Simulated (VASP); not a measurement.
# TiAs (Pm-3m) in VASP: a series of runs

TiAs is run at these levels: PBE-based screened hybrid with 25 % exact exchange; tasks: single point, relaxation of cell and atoms.

All numbers are computed with VASP 6.6.1; they aren't measurements. Logs are shortened: lines on timing, memory, paths and dates and some standing lists are left out, and cuts for length are marked.

**1. The cell of the first run**

Symmetry: Pm-3m, No. 221, cubic system. The conventional cell has a = 3.174 Å, b = 3.174 Å, c = 3.174 Å, α = 90.00°, β = 90.00°, γ = 90.00°. Within 3.6 Å of Ti (site symmetry m-3m) lie 8 As at 2.75 Å and 6 Ti at 3.17 Å. Within 3.6 Å of As (site symmetry m-3m) lie 8 Ti at 2.75 Å and 6 As at 3.17 Å.

**2. Single point, PBE-based screened hybrid with 25 % exact exchange**

File POSCAR:

```
TiAs
1.0
    3.1743858502      0.0000000000      0.0000000000
    0.0000000000      3.1743858502      0.0000000000
    0.0000000000      0.0000000000      3.1743858502
Ti As
1 1
Direct
    0.5000000000      0.5000000000      0.5000000000
    0.0000000000      0.0000000000      0.0000000000
```

File INCAR.step1:

```
PREC     = Accurate       # precision mode
ENCUT    = 520            # plane-wave cutoff, eV
EDIFF    = 1E-5           # SCF threshold, eV
ISMEAR   = -1             # smearing method
SIGMA    = 0.05           # smearing width, eV
LREAL    = False          # projectors in reciprocal space
LASPH    = True           # aspherical terms in the spheres
NELM     = 60             # most SCF steps
ALGO     = Normal         # electronic algorithm
ISIF     = 2              # what is computed and relaxed
LWAVE    = True           # write WAVECAR
LCHARG   = False          # write CHGCAR
NBANDS   = 16             # bands
GGA      = PE             # functional
```

File INCAR.step2:

```
PREC     = Accurate       # precision mode
ENCUT    = 520            # plane-wave cutoff, eV
EDIFF    = 1E-7           # SCF threshold, eV
ISMEAR   = -1             # smearing method
SIGMA    = 0.05           # smearing width, eV
LREAL    = False          # projectors in reciprocal space
LASPH    = True           # aspherical terms in the spheres
NELM     = 60             # most SCF steps
ALGO     = Normal         # electronic algorithm
ISIF     = 2              # what is computed and relaxed
LWAVE    = False          # write WAVECAR
LCHARG   = False          # write CHGCAR
GGA      = PE             # functional
LHFCALC  = True           # exact exchange
AEXX     = 0.25           # exact-exchange fraction
HFSCREEN = 0.3            # screening, 1/A
PRECFOCK = Normal       
NBANDS   = 16             # bands
ISTART   = 1
```

File KPOINTS:

```
regular mesh
0
Gamma
  4 4 4
```

Potentials or basis: VASP PAW PBE potentials, release 64 (Ti_sv, As).

The run is started by

```sh
$ cat potpaw_PBE.64/Ti_sv/POTCAR potpaw_PBE.64/As/POTCAR > POTCAR
$ cp INCAR.step1 INCAR
$ mpirun -np 1 vasp_std > vasp.out
$ cp INCAR.step2 INCAR
$ mpirun -np 1 vasp_std > vasp.out
```

OUTCAR:

```text
PREC = Accurate
   ENCUT = 520
   EDIFF = 1E-7
   ISMEAR = -1
   LREAL = False
   LASPH = True
   NELM = 60
   ISIF = 2
   GGA = PE
   LHFCALC = True
   AEXX = 0.25
   HFSCREEN = 0.3
   PRECFOCK = Normal
   ISTART = 1

 ion  position               nearest neighbor table
   1  0.500  0.500  0.500-   2 2.75   2 2.75   2 2.75   2 2.75   2 2.75   2 2.75   2 2.75   2 2.75

   2  0.000  0.000  0.000-   1 2.75   1 2.75   1 2.75   1 2.75   1 2.75   1 2.75   1 2.75   1 2.75

  LATTYP: Found a simple cubic cell.
 ALAT       =     3.1743858502

  Lattice vectors:

 A1 = (   3.1743858502,   0.0000000000,   0.0000000000)
 A2 = (   0.0000000000,   3.1743858502,   0.0000000000)
 A3 = (   0.0000000000,   0.0000000000,   3.1743858502)

Analysis of symmetry for initial positions (statically):
=====================================================================
 Subroutine PRICEL returns:
 Original cell was already a primitive cell.

 Routine SETGRP: Setting up the symmetry group for a
 simple cubic supercell.

 Subroutine GETGRP returns: Found 48 space group operations
 (whereof 48 operations were pure point group operations)
 out of a pool of 48 trial point group operations.

The static configuration has the point symmetry O_h .

Analysis of symmetry for dynamics (positions and initial velocities):
=====================================================================
 Subroutine PRICEL returns:
 Original cell was already a primitive cell.

 Routine SETGRP: Setting up the symmetry group for a
 simple cubic supercell.

 Subroutine GETGRP returns: Found 48 space group operations
 (whereof 48 operations were pure point group operations)
 out of a pool of 48 trial point group operations.

The dynamic configuration has the point symmetry O_h .

 Subroutine INISYM returns: Found 48 space group operations
 (whereof 48 operations are pure point group operations),
 and found     1 'primitive' translations

----------------------------------------------------------------------------------------

                                     Primitive cell

  volume of cell :      31.9874

  direct lattice vectors                    reciprocal lattice vectors
[... 74 lines left out ...]
   EDIFFG = 0.1E-05   stopping-criterion for IOM
   NSW    =      0    number of steps for IOM
   IBRION =     -1    ionic relax: 0-MD 1-quasi-New 2-CG
   NFREE  =      0    steps in history (QN), initial steepest desc. (CG)
   ISIF   =      2    stress and relaxation
   ISYM   =      3    0-nonsym 1-usesym 2-fastsym
   POTIM  = 0.5000    time-step for ionic-motion
   TEBEG  =    0.0;   TEEND  =   0.0 temperature during run
   PSTRESS=    0.0 pullay stress
   NELECT =      17.0000    total number of electrons
   NUPDOWN=      -1.0000    fix difference up-down
   EMIN   =  10.00;   EMAX   =-10.00  energy-range for DOS
   EFERMI =   0.00;   METHOD = LEGACY
   ISMEAR =    -1;   SIGMA  =   0.05  broadening in eV -4-tet -1-fermi 0-gaus
   EFERMI_NEDOS =   21; number of points for ismear=-14 and -15
   IALGO  =     38    algorithm
   IMIX   =      1    mixing-type and parameters
     AMIX     =   0.40;   BMIX     =  1.00
     AMIX_MAG =   1.60;   BMIX_MAG =  1.00
  volume/ion in A,a.u.               =      15.99       107.93
  Fermi-wavevector in a.u.,A,eV,Ry     =   1.326065  2.505899 23.925137  1.758448
  Thomas-Fermi vector in A             =   2.455479
   LORBIT       =      0    0 simple, 1 ext, 2 COOP (PROOUT), +10 PAW based schemes
   GGA     = PE    functional components
   LHFCALC =     T    Hartree Fock is set to
   PRECFOCK=normal    Normal, Fast or Accurate (Low or Medium for compatibility)
   ENCUT4O =  -1.0   cutoff for four orbital integrals eV
   NKREDX  =     1    reduce k-point grid by
   NKREDY  =     1    reduce k-point grid by
   NKREDZ  =     1    reduce k-point grid by
   AEXX    =    0.2500 exact exchange contribution
   HFSCREEN=    0.3000 screening length (either q_TF or 0.3 A-1)
   HFSCREENC=   0.3000 screening length for correlation (either q_TF or 0.3 A-1)
   ENCUTFOCK=  -1.0 apply spherical cutoff to Coloumb kernel
   IVDW    =     0    specifies the selected vdW correction
   LEPSILON=     F    determine dielectric tensor
   LRPA    =     F    only Hartree local field effects (RPA)
 non-spin polarized calculation
  energy-cutoff  :      520.00
  volume of cell :       31.99
 maximum number of plane-waves:       912
 NGX is ok and might be reduce to    24
  NGX = 18; NGY = 18; NGZ = 18

 number of electron      16.9999995 magnetization

 Free energy of the ion-electron system (eV)
  ---------------------------------------------------
  ext. energy  EPLUGINS =         0.00000000
  ---------------------------------------------------
  free energy    TOTEN  =       -15.74178271 eV

  energy without entropy =      -15.72986160  energy(sigma->0) =      -15.73582216

 E-fermi :   8.6978     XC(G=0):  -9.7569

 val. band max:        8.5801818575   @ k =   0.2500   0.2500   0.0000
 cond. band min:       8.7663057491   @ k =   0.5000   0.5000   0.2500
 fundamental gap:      0.1861238917
 Fermi energy:         8.6977903054

 k-point     1 :       0.0000    0.0000    0.0000
  band No.  band energies     occupation
      1     -52.8749      2.00000
      2     -27.4485      2.00000
      3     -27.4485      2.00000
      4     -27.4485      2.00000
      5      -6.0829      2.00000
      6       7.2322      2.00000
[... 167 lines left out ...]
      3     -27.5884      2.00000
      4     -27.5884      2.00000
      5      -0.2577      2.00000
      6       3.3137      2.00000
[... 8 lines left out ...]
     15      14.5621      0.00000
     16      14.5621      0.00000

------------------------ aborting loop because EDIFF is reached ----------------------------------------

  FORCE on cell =-STRESS in cart. coord.  units (eV):
  Direction    XX          YY          ZZ          XY          YZ          ZX
  --------------------------------------------------------------------------------------
  -------------------------------------------------------------------------------------
  Total       -0.0519643     -0.0519643     -0.0519643     -0.0000000      0.0000000     -0.0000000
  in kB       -2.6027722     -2.6027722     -2.6027722     -0.0000000      0.0000000     -0.0000000
  external PRESSURE =      -2.6027722 kB  Pullay stress =       0.0000000 kB

 VOLUME and BASIS-vectors are now :
 -----------------------------------------------------------------------------
  energy-cutoff  :      520.00
  volume of cell :       31.99
      direct lattice vectors                 reciprocal lattice vectors
     3.174385850  0.000000000  0.000000000     0.315021565  0.000000000  0.000000000
     0.000000000  3.174385850  0.000000000     0.000000000  0.315021565  0.000000000
     0.000000000  0.000000000  3.174385850     0.000000000  0.000000000  0.315021565

 POSITION                                       TOTAL-FORCE (eV/Angst)
 -----------------------------------------------------------------------------------
      1.58719      1.58719      1.58719         0.000000      0.000000      0.000000
      0.00000      0.00000      0.00000         0.000000      0.000000      0.000000
 -----------------------------------------------------------------------------------
    total drift:                                0.000003      0.000003      0.000002

  FREE ENERGIE OF THE ION-ELECTRON SYSTEM (eV)
  ---------------------------------------------------
  free  energy   TOTEN  =       -15.7417827115 eV

  energy  without entropy=      -15.7298616036  energy(sigma->0) =      -15.73582216
```

OUTCAR.step1:

```text
PREC = Accurate
   ENCUT = 520
   EDIFF = 1E-5
   ISMEAR = -1
   LREAL = False
[... 396 lines left out ...]
      1.58719      1.58719      1.58719         0.000000      0.000000      0.000000
      0.00000      0.00000      0.00000         0.000000      0.000000      0.000000
 -----------------------------------------------------------------------------------
    total drift:                                0.000000      0.000000     -0.000000

  FREE ENERGIE OF THE ION-ELECTRON SYSTEM (eV)
  ---------------------------------------------------
  free  energy   TOTEN  =       -13.6573519466 eV

  energy  without entropy=      -13.6437183295  energy(sigma->0) =      -13.65053514
```

OSZICAR.step1:

```text
N       E                     dE             d eps       ncg     rms          rms(c)
DAV:   1     0.131123885017E+03    0.13112E+03   -0.86948E+03   320   0.116E+03
DAV:   2    -0.545272707126E+01   -0.13658E+03   -0.13090E+03   352   0.319E+02
DAV:   3    -0.153306313681E+02   -0.98779E+01   -0.96786E+01   544   0.737E+01
DAV:   4    -0.156781234286E+02   -0.34749E+00   -0.34746E+00   344   0.108E+01
DAV:   5    -0.156879373781E+02   -0.98139E-02   -0.98131E-02   432   0.155E+00    0.105E+01
DAV:   6    -0.139526885225E+02    0.17352E+01   -0.63856E+00   352   0.321E+01    0.404E+00
DAV:   7    -0.136716837172E+02    0.28100E+00   -0.13989E+00   344   0.127E+01    0.212E+00
DAV:   8    -0.136693444675E+02    0.23392E-02   -0.13758E-01   416   0.356E+00    0.106E+00
DAV:   9    -0.136572335028E+02    0.12111E-01   -0.30627E-02   360   0.205E+00    0.212E-01
DAV:  10    -0.136574257370E+02   -0.19223E-03   -0.58147E-04   384   0.225E-01    0.104E-01
DAV:  11    -0.136573525878E+02    0.73149E-04   -0.25743E-04   376   0.182E-01    0.642E-03
DAV:  12    -0.136573519466E+02    0.64112E-06   -0.74259E-06   248   0.281E-02
   1 F= -.13657352E+02 E0= -.13650535E+02  d E =-.136336E-01
```

It took 7.5 min on 1 thread of Intel Xeon Platinum 8259CL at 2.50GHz (Skylake/Cascade Lake), shared host; peak memory 0.25 GiB.

What came out:

* Free energy: -15.7418 eV
* Pressure: -0.3 GPa
* Band gap on the k mesh: zero (an odd number of electrons rules out a gap without spin polarisation)

Levels at points of the mesh, in eV from the Fermi level:
| k point | band 6 | band 7 | band 8 | band 9 | band 10 | band 11 |
| --- | --- | --- | --- | --- | --- | --- |
| (0.00, 0.00, 0.00) | -1.47 | -1.47 | 0.81 | 0.81 | 0.81 | 2.37 |
| (0.50, 0.00, 0.00) | -7.55 | -1.10 | -1.10 | -0.56 | 2.62 | 3.31 |
| (0.50, 0.50, 0.00) | -4.93 | -4.93 | -1.43 | 1.19 | 1.19 | 2.85 |
| (0.50, 0.50, 0.50) | -5.38 | -5.38 | -5.38 | 3.41 | 3.41 | 3.41 |

Caveat: the k points lie up to 0.49 Å⁻¹ apart, too coarse for converged energies and pressures of a metal; the PAW data sets were made with another functional, which shifts forces and pressure a little.

(Part 1 of 2 ends here.)

The gap in the log of VASP goes by the Fermi energy; the results here count the filled bands.